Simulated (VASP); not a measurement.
# VASP on Li2Nb: levels and jobs varied, part 2 of 5

Aim: see what Li2Nb gives as the level of theory, the job and the settings change. The cell is generated by rule, not measured, and may not be a known phase.

VASP 6.6.1, plane waves and PAW; the level of theory is named at each step.

So far: The starting structure; Rough relaxation of the start cell.

## (2) Rough relaxation of the start cell (continued)

Level of this step: PBE; plane waves and PAW (Li_sv, Nb_sv); invented cell (VASP).

Parts of OUTCAR (step 2):

```text
ion  position               nearest neighbor table
   1  0.333  0.667  0.500-   2 2.41   2 2.41   3 2.41   3 2.41   3 2.41   2 2.41
   2  0.667  0.333  0.500-   1 2.41   1 2.41   3 2.41   3 2.41   3 2.41   1 2.41
   3  0.000  0.000  0.500-   1 2.41   2 2.41   2 2.41   1 2.41   2 2.41   1 2.41

  LATTYP: Found a hexagonal cell.
 ALAT       =     4.1805200100
 C/A-ratio  =     0.6393584945

 Subroutine GETGRP returns: Found 24 space group operations
 (whereof 24 operations were pure point group operations)

The static configuration has the point symmetry D_6h.

 Found     20 irreducible k-points:

   k-points           NKPTS =     20   k-points in BZ     NKDIM =     20   number of bands    NBANDS=     15

   dimension x,y,z NGX =    28 NGY =   28 NGZ =   18
   dimension x,y,z NGXF=    56 NGYF=   56 NGZF=   36

   ENCUT  =  650.0 eV  47.77 Ry    6.91 a.u.   8.69  8.69  5.56*2*pi/ulx,y,z

   NELECT =      19.0000    total number of electrons

 k-points in reciprocal lattice and weights: Automatic mesh
   0.00000000  0.00000000  0.00000000       0.007
   0.20000000  0.00000000  0.00000000       0.040
   0.40000000  0.00000000  0.00000000       0.040
   0.20000000  0.20000000  0.00000000       0.040
   0.40000000  0.20000000  0.00000000       0.040
   0.00000000  0.00000000  0.16666667       0.013
   0.20000000  0.00000000  0.16666667       0.080
   0.40000000  0.00000000  0.16666667       0.080
   0.20000000  0.20000000  0.16666667       0.080
[...]
0.20000000  0.20000000  0.50000000       0.040
   0.40000000  0.20000000  0.50000000       0.040

 average (electrostatic) potential at core
       1 -60.9321       2 -60.9321       3 -84.2245

 E-fermi :   4.0890

 k-point     1 :       0.0000    0.0000    0.0000
  band No.  band energies     occupation
    ...
      6     -24.8454      2.00000
      7      -0.2089      2.00000
      8       1.8477      2.00000
      9       2.4547      2.00000
     10       2.4548      2.00000
     11       6.6356      0.00000
     12       6.6356      0.00000
     13       9.0744      0.00000
     14       9.0744      0.00000
     15       9.4894      0.00000

 k-point     2 :       0.2000    0.0000    0.0000
  band No.  band energies     occupation
    ...
      6     -24.8454      2.00000
      7       0.0555      2.00000
      8       1.8510      2.00000
      9       2.4131      2.00000
     10       2.7059      2.00000
     11       5.3091      0.00000
     12       5.8510      0.00000
     13       9.0622      0.00000
     14       9.0721      0.00000
     15       9.7101      0.00000

 k-point     3 :       0.4000    0.0000    0.0000
  band No.  band energies     occupation
    ...
      7       0.6888      2.00000
      8       1.8763      2.00000
      9       2.2574      2.00000
     10       3.4257      2.00000
     11       3.7581      1.99733
     12       4.5670      0.00014
     13       9.0423      0.00000
     14       9.0682      0.00000
     15       9.8999      0.00000

  Total        0.0895642      0.0895642      0.0259530     -0.0000000     -0.0000000     -0.0000000
  in kB        2.6233350      2.6233350      0.7601633     -0.0000000     -0.0000000     -0.0000000
  external PRESSURE =       2.0022777 kB  Pullay stress =       0.0000000 kB

  energy-cutoff  :      650.00
  volume of cell :       54.70
      direct lattice vectors                 reciprocal lattice vectors
     5.059906490 -0.000000001  0.000000000     0.197632111  0.114102953  0.000000000
    -2.529953252  4.382007562  0.000000000     0.000000000  0.228205905  0.000000000
     0.000000000 -0.000000000  2.467038266    -0.000000000 -0.000000000  0.405344341

 POSITION                                       TOTAL-FORCE (eV/Angst)
 -----------------------------------------------------------------------------------
     -0.00000      2.92134      1.23352         0.000000     -0.000000      0.000000
      2.52995      1.46067      1.23352        -0.000000      0.000000     -0.000000
      0.00000     -0.00000      1.23352         0.000000      0.000000      0.000000
 -----------------------------------------------------------------------------------
    total drift:                                0.000000      0.000000      0.000000

  FREE ENERGIE OF THE ION-ELECTRON SYSTEM (eV)
  ---------------------------------------------------
  free  energy   TOTEN  =       -12.1103279984 eV

  energy  without entropy=      -12.0978581674  energy(sigma->0) =      -12.10409308

 reached required accuracy - stopping structural energy minimisation

 total charge
# of ion       s       p       d       tot
------------------------------------------
    1        2.036   0.058   0.000   2.094
    2        2.036   0.058   0.000   2.094
    3        2.227   5.945   2.624  10.796
--------------------------------------------------
tot          6.299   6.061   2.624  14.984

[... 3 further parts left out ...]
```

This run has no spin polarisation. Its electron count is odd, so without a moment it is a metal by construction. The k-mesh is coarse for a metal. This relaxation is a rough one on cheap settings, only to bring the start near its minimum. After so large a change of volume the plane waves of the start cell no longer fit, so the final stress carries a basis-set error. The run keeps the 24 symmetry operations of its start, so it cannot find a distortion of lower symmetry.

Step by step:

| step | energy less that of the first step (eV) | largest force (eV/Å) | pressure (GPa) | volume (Å³) |
| --- | --- | --- | --- | --- |
| 1 | 0.0000 | 0.0000 | 16.49 | 40.45 |
| 2 | -1.6151 | 0.0000 | 5.39 | 48.41 |
| 3 | -1.6900 | 0.0000 | 5.14 | 51.27 |
| 4 | -1.7096 | 0.0000 | 5.03 | 50.60 |
| 5 | -1.7093 | 0.0000 | 5.20 | 50.79 |
| 6 | -1.7529 | 0.0000 | -1.28 | 55.84 |
| 7 | -1.7652 | 0.0000 | 0.39 | 53.99 |
| 8 | -1.7738 | 0.0000 | 0.45 | 54.16 |
| 9 | -1.7712 | 0.0000 | -0.52 | 55.00 |
| 10 | -1.7732 | 0.0000 | 0.10 | 54.32 |
| 11 | -1.7739 | 0.0000 | 0.29 | 54.25 |
| 12 | -1.7756 | 0.0000 | 0.20 | 54.70 |

| cell as run | before | after | change |
| --- | --- | --- | --- |
| a (Å) | 4.181 | 5.060 | +21.0 % |
| b (Å) | 4.181 | 5.060 | +21.0 % |
| c (Å) | 2.673 | 2.467 | -7.7 % |
| volume (Å³/atom) | 13.48 | 18.23 | +35.2 % |

Final coordinates:

```xyz
3
Lattice="5.0599 0.0000 0.0000 -2.5300 4.3820 0.0000 0.0000 0.0000 2.4670" Properties=species:S:1:pos:R:3 pbc="T T T"
Li    0.0000    2.9213    1.2335
Li    2.5300    1.4607    1.2335
Nb    0.0000    0.0000    1.2335
```

Numbers from this step:

| Property | Result |
| --- | --- |
| electrons | 19 |
| bands | 15 |
| irreducible k-points | 20 |
| symmetry operations | 24 |
| free energy (TOTEN) | -12.11 eV |
| energy at zero smearing | -12.10 eV |
| Fermi energy | 4.089 eV |
| pressure | 0.2002 GPa |
| metallic | yes |
| SCF cycles over all ionic steps | 397 |

It ends with forces that vanish by symmetry and a pressure of 0.20 GPa.

## (3) Second relaxation

A relaxation keeps the plane waves of the cell it began with, so it is repeated from the new cell, on a basis made for it. The mesh changes with the cell too.

Contents of INCAR:

```
SYSTEM = Li2Nb
PREC = Normal
ENCUT = 650
EDIFF = 1E-05
NELM = 60
ISMEAR = -1
SIGMA = 0.05
LREAL = .FALSE.
ALGO = Fast
GGA = PE
NBANDS = 15
LORBIT = 11
LWAVE = .FALSE.
LCHARG = .FALSE.
IBRION = 2
NSW = 40
ISIF = 3
EDIFFG = -0.04
```

Contents of POSCAR:

```
Li2Nb
1.0
    5.0599064902     -0.0000000013      0.0000000000
   -2.5299532523      4.3820075625      0.0000000000
    0.0000000000      0.0000000000      2.4670382656
Li Nb
2 1
Direct
    0.3333333300      0.6666666700      0.5000000000
    0.6666666700      0.3333333300      0.5000000000
    0.0000000000      0.0000000000      0.5000000000
```

Contents of KPOINTS:

```
Automatic mesh
0
Gamma
4 4 7
0 0 0
```

PAW data sets: Li_sv and Nb_sv (PBE family, release 64).

Run with:

```bash
mpirun -np 1 vasp_std
```

The program printed:

```text
[... set-up lines as in an earlier step ...]
 entering main loop
       N       E                     dE             d eps       ncg     rms          rms(c)
DAV:   1     0.174778460952E+03    0.17478E+03   -0.10553E+04   480   0.146E+03
DAV:   2     0.691111679536E+01   -0.16787E+03   -0.16274E+03   578   0.444E+02
DAV:   3    -0.118658190441E+02   -0.18777E+02   -0.18168E+02   911   0.921E+01
DAV:   4    -0.127905765869E+02   -0.92476E+00   -0.92095E+00   643   0.261E+01
DAV:   5    -0.128694664569E+02   -0.78890E-01   -0.78834E-01   893   0.618E+00    0.640E+00
RMM:   6    -0.121980411109E+02    0.67143E+00   -0.15691E+00   564   0.952E+00    0.173E+00
RMM:   7    -0.121664748881E+02    0.31566E-01   -0.17592E-01   564   0.303E+00    0.108E+00
RMM:   8    -0.121620932884E+02    0.43816E-02   -0.86967E-02   597   0.249E+00    0.371E-01
RMM:   9    -0.121652676803E+02   -0.31744E-02   -0.32742E-02   684   0.142E+00    0.203E-01
RMM:  10    -0.121660611045E+02   -0.79342E-03   -0.97214E-03   643   0.846E-01    0.654E-02
RMM:  11    -0.121667760005E+02   -0.71490E-03   -0.79768E-03   661   0.630E-01    0.588E-02
RMM:  12    -0.121671139908E+02   -0.33799E-03   -0.39360E-03   625   0.508E-01    0.269E-02
RMM:  13    -0.121674813775E+02   -0.36739E-03   -0.41669E-03   595   0.463E-01    0.336E-02
RMM:  14    -0.121676633196E+02   -0.18194E-03   -0.24463E-03   547   0.419E-01    0.196E-02
RMM:  15    -0.121679191858E+02   -0.25587E-03   -0.30575E-03   502   0.383E-01    0.212E-02
RMM:  16    -0.121680400344E+02   -0.12085E-03   -0.16911E-03   483   0.370E-01    0.253E-02
RMM:  17    -0.121682310714E+02   -0.19104E-03   -0.24041E-03   483   0.352E-01    0.301E-02
RMM:  18    -0.121683051569E+02   -0.74086E-04   -0.12214E-03   465   0.344E-01    0.317E-02
RMM:  19    -0.121684543943E+02   -0.14924E-03   -0.19839E-03   465   0.332E-01    0.348E-02
RMM:  20    -0.121685048084E+02   -0.50414E-04   -0.98427E-04   450   0.327E-01    0.342E-02
RMM:  21    -0.121686208585E+02   -0.11605E-03   -0.16601E-03   441   0.317E-01    0.393E-02
RMM:  22    -0.121686425262E+02   -0.21668E-04   -0.69107E-04   427   0.313E-01    0.377E-02
RMM:  23    -0.121687394836E+02   -0.96957E-04   -0.14514E-03   410   0.305E-01    0.444E-02
RMM:  24    -0.121687455207E+02   -0.60371E-05   -0.54459E-04   416   0.303E-01    0.415E-02
RMM:  25    -0.121688276902E+02   -0.82170E-04   -0.13085E-03   405   0.296E-01    0.478E-02
RMM:  26    -0.121688154996E+02    0.12191E-04   -0.35494E-04   379   0.293E-01    0.454E-02
RMM:  27    -0.121688839249E+02   -0.68425E-04   -0.11656E-03   351   0.287E-01    0.518E-02
RMM:  28    -0.121688547052E+02    0.29220E-04   -0.20999E-04   413   0.290E-01    0.459E-02
RMM:  29    -0.121689057917E+02   -0.51086E-04   -0.10220E-03   408   0.288E-01    0.543E-02
RMM:  30    -0.121688678130E+02    0.37979E-04   -0.10170E-04   416   0.286E-01    0.511E-02
[...]
RMM:  49    -0.121684649429E+02   -0.25238E-04   -0.83858E-04   318   0.250E-01    0.825E-02
RMM:  50    -0.121683555669E+02    0.10938E-03    0.51460E-04   308   0.251E-01    0.758E-02
RMM:  51    -0.121683833444E+02   -0.27777E-04   -0.88410E-04   313   0.248E-01    0.782E-02
RMM:  52    -0.121682679293E+02    0.11542E-03    0.54484E-04   378   0.252E-01    0.644E-02
RMM:  53    -0.121682972773E+02   -0.29348E-04   -0.91246E-04   302   0.244E-01    0.689E-02
RMM:  54    -0.121681792879E+02    0.11799E-03    0.57690E-04   302   0.247E-01    0.657E-02
RMM:  55    -0.121682076076E+02   -0.28320E-04   -0.91076E-04   301   0.242E-01    0.715E-02
RMM:  56    -0.121680849694E+02    0.12264E-03    0.60681E-04   298   0.244E-01    0.680E-02
RMM:  57    -0.121681103508E+02   -0.25381E-04   -0.89794E-04   295   0.241E-01    0.737E-02
RMM:  58    -0.121679834270E+02    0.12692E-03    0.63530E-04   294   0.241E-01    0.707E-02
RMM:  59    -0.121680026099E+02   -0.19183E-04   -0.85294E-04   298   0.238E-01    0.764E-02
RMM:  60    -0.121678706110E+02    0.13200E-03    0.66737E-04   295   0.239E-01
 [... a notice as in an earlier step ...]

   1 F= -.12167871E+02 E0= -.12154327E+02  d E =-.121679E+02
 curvature:   0.00 expect dE= 0.000E+00 dE for cont linesearch  0.000E+00
 trial: gam= 0.00000 g(F)=  0.286E-43 g(S)=  0.501E-01 ort = 0.000E+00 (trialstep = 0.100E+01)
 search vector abs. value=  0.501E-01
 bond charge predicted
       N       E                     dE             d eps       ncg     rms          rms(c)
DAV:   1    -0.123217901123E+02   -0.15379E+00   -0.75906E+00   543   0.311E+01    0.272E+00
RMM:   2    -0.122154603023E+02    0.10633E+00   -0.24058E-01   552   0.558E+00    0.118E+00
RMM:   3    -0.121807114404E+02    0.34749E-01   -0.12722E-01   598   0.349E+00    0.408E-01
RMM:   4    -0.121832802336E+02   -0.25688E-02   -0.27510E-02   658   0.165E+00    0.177E-01
RMM:   5    -0.121840997680E+02   -0.81953E-03   -0.67458E-03   689   0.786E-01    0.974E-02
RMM:   6    -0.121845240733E+02   -0.42431E-03   -0.37031E-03   681   0.527E-01    0.300E-02
RMM:   7    -0.121846221378E+02   -0.98065E-04   -0.13217E-03   663   0.414E-01    0.222E-02
RMM:   8    -0.121847064282E+02   -0.84290E-04   -0.11951E-03   589   0.351E-01    0.188E-02
RMM:   9    -0.121847164800E+02   -0.10052E-04   -0.46207E-04   557   0.314E-01    0.150E-02
RMM:  10    -0.121847446002E+02   -0.28120E-04   -0.64724E-04   530   0.292E-01    0.111E-02
RMM:  11    -0.121847253530E+02    0.19247E-04   -0.17714E-04   501   0.278E-01    0.583E-03
RMM:  12    -0.121847216725E+02    0.36804E-05   -0.34315E-04   493   0.264E-01    0.367E-03
RMM:  13    -0.121846879711E+02    0.33701E-04   -0.52084E-05   487   0.255E-01    0.322E-03
WARNING in EDDRMM: call to ZHEGV failed, returncode =   8  4      7
RMM:  14    -0.121846662486E+02    0.21722E-04   -0.18450E-04   466   0.244E-01    0.390E-03
RMM:  15    -0.121846251383E+02    0.41110E-04    0.17703E-06   457   0.237E-01    0.475E-03
RMM:  16    -0.121845899211E+02    0.35217E-04   -0.65035E-05   442   0.231E-01    0.578E-03
RMM:  17    -0.121845462424E+02    0.43679E-04    0.10038E-05   417   0.226E-01    0.713E-03
RMM:  18    -0.121844989865E+02    0.47256E-04    0.37166E-05   389   0.222E-01    0.780E-03
RMM:  19    -0.121844556669E+02    0.43320E-04   -0.10351E-05   354   0.218E-01    0.926E-03
RMM:  20    -0.121843980692E+02    0.57598E-04    0.12538E-04   356   0.215E-01    0.938E-03
RMM:  21    -0.121843574760E+02    0.40593E-04   -0.56014E-05   337   0.213E-01    0.109E-02
RMM:  22    -0.121842906860E+02    0.66790E-04    0.20013E-04   328   0.210E-01    0.111E-02
RMM:  23    -0.121842550435E+02    0.35643E-04   -0.12302E-04   327   0.209E-01    0.126E-02
RMM:  24    -0.121841794312E+02    0.75612E-04    0.27232E-04   308   0.206E-01    0.128E-02
RMM:  25    -0.121841509287E+02    0.28503E-04   -0.21340E-04   311   0.205E-01    0.143E-02
RMM:  26    -0.121840664902E+02    0.84438E-04    0.34312E-04   296   0.203E-01    0.142E-02
RMM:  27    -0.121840479483E+02    0.18542E-04   -0.33186E-04   298   0.202E-01    0.156E-02
RMM:  28    -0.121839547809E+02    0.93167E-04    0.41301E-04   291   0.200E-01    0.156E-02
RMM:  29    -0.121839491669E+02    0.56140E-05   -0.47991E-04   301   0.199E-01    0.167E-02
RMM:  30    -0.121838476348E+02    0.10153E-03    0.48072E-04   285   0.198E-01    0.164E-02
RMM:  31    -0.121838587740E+02   -0.11139E-04   -0.66523E-04   276   0.196E-01    0.179E-02
RMM:  32    -0.121837486861E+02    0.11009E-03    0.55065E-04   269   0.195E-01    0.176E-02
RMM:  33    -0.121837825055E+02   -0.33819E-04   -0.90916E-04   281   0.195E-01    0.192E-02
RMM:  34    -0.121836650814E+02    0.11742E-03    0.61212E-04   268   0.192E-01    0.186E-02
RMM:  35    -0.121837284473E+02   -0.63366E-04   -0.12185E-03   270   0.193E-01    0.204E-02
RMM:  36    -0.121836057043E+02    0.12274E-03    0.65563E-04   272   0.191E-01    0.198E-02
RMM:  37    -0.121837086395E+02   -0.10294E-03   -0.16228E-03   268   0.190E-01    0.218E-02
RMM:  38    -0.121835835367E+02    0.12510E-03    0.67606E-04   265   0.189E-01    0.211E-02
RMM:  39    -0.121837383796E+02   -0.15484E-03   -0.21452E-03   272   0.188E-01    0.233E-02
RMM:  40    -0.121836158287E+02    0.12255E-03    0.65579E-04   266   0.187E-01    0.225E-02
RMM:  41    -0.121838370606E+02   -0.22123E-03   -0.28027E-03   257   0.185E-01    0.250E-02
RMM:  42    -0.121837237583E+02    0.11330E-03    0.57844E-04   272   0.185E-01    0.242E-02
RMM:  43    -0.121840259732E+02   -0.30221E-03   -0.35951E-03   265   0.182E-01    0.274E-02
[...]
RMM:  49    -0.121842850369E+02    0.39528E-04   -0.74912E-05   257   0.171E-01    0.326E-02
RMM:  50    -0.121842105662E+02    0.74471E-04    0.25765E-04   262   0.171E-01    0.317E-02
RMM:  51    -0.121841651825E+02    0.45384E-04   -0.48735E-05   259   0.170E-01    0.328E-02
RMM:  52    -0.121840761695E+02    0.89013E-04    0.37802E-04   267   0.169E-01    0.328E-02
RMM:  53    -0.121840155206E+02    0.60649E-04    0.78713E-05   259   0.169E-01    0.332E-02
RMM:  54    -0.121839115652E+02    0.10396E-03    0.50257E-04   253   0.169E-01    0.323E-02
RMM:  55    -0.121838377501E+02    0.73815E-04    0.18559E-04   256   0.169E-01    0.324E-02
RMM:  56    -0.121837154740E+02    0.12228E-03    0.66165E-04   251   0.168E-01    0.315E-02
RMM:  57    -0.121836430486E+02    0.72425E-04    0.14330E-04   262   0.167E-01    0.302E-02
RMM:  58    -0.121834998015E+02    0.14325E-03    0.84325E-04   273   0.169E-01    0.288E-02
RMM:  59    -0.121834295073E+02    0.70294E-04    0.93118E-05   246   0.167E-01    0.291E-02
RMM:  60    -0.121832632955E+02    0.16621E-03    0.10446E-03   259   0.169E-01
 [... a notice as in an earlier step ...]

   2 F= -.12183263E+02 E0= -.12174842E+02  d E =-.153927E-01
[...]
WARNING in EDDRMM: call to ZHEGV failed, returncode =   8  4      8
[...]
3 F= -.12191698E+02 E0= -.12181783E+02  d E =-.238269E-01
 curvature:  -0.35 expect dE=-0.334E-03 dE for cont linesearch -0.236E-07
 trial: gam= 0.02020 g(F)=  0.820E-44 g(S)=  0.954E-03 ort =-0.582E-04 (trialstep = 0.944E+00)
 search vector abs. value=  0.972E-03
 bond charge predicted
       N       E                     dE             d eps       ncg     rms          rms(c)
DAV:   1    -0.122009135941E+02   -0.92245E-02   -0.17373E-01   699   0.492E+00    0.534E-01
RMM:   2    -0.121931975950E+02    0.77160E-02   -0.27387E-02   566   0.158E+00    0.227E-01
RMM:   3    -0.121923688374E+02    0.82876E-03   -0.28271E-03   639   0.517E-01    0.116E-01
RMM:   4    -0.121922306882E+02    0.13815E-03   -0.13042E-03   619   0.355E-01    0.520E-02
RMM:   5    -0.121922778202E+02   -0.47132E-04   -0.50262E-04   638   0.193E-01    0.431E-02
RMM:   6    -0.121922957341E+02   -0.17914E-04   -0.15763E-04   540   0.122E-01    0.367E-02
RMM:   7    -0.121923254015E+02   -0.29667E-04   -0.24826E-04   533   0.114E-01    0.220E-02
RMM:   8    -0.121923314744E+02   -0.60729E-05   -0.90914E-05   494   0.995E-02
   4 F= -.12192331E+02 E0= -.12182711E+02  d E =-.633945E-03
 trial-energy change:   -0.000634  1 .order   -0.000700   -0.000899   -0.000500
 step:   2.1247(harm=  2.1247)  dis= 0.00000  next Energy=   -12.192710 (dE=-0.101E-02)
 reached required accuracy - stopping structural energy minimisation
```

Elapsed: 85 s, on 1 MPI rank of AMD EPYC 7R43, shared host; peak memory 0.12 GiB.

[end of part 2 of 5]

[Lines on the potential files, build, host, timing and source positions are cut from VASP's logs without a mark.]

[Logs are printed without paths, hosts, clocks, repeated set-up lines and the standing remarks that a program may print on its own settings, such as how far it seeks lower states.]

[Hosts, paths, dates, database ids (printed as entryN), source tags and the programs' standing remarks are cut or masked in the printed files.]

[A measured line is paired with the nearest computed mode of its activity, which favours agreement.]

[In band tables of VASP the shares of atoms and orbitals are scaled to a sum of 1 inside the atoms' spheres.]
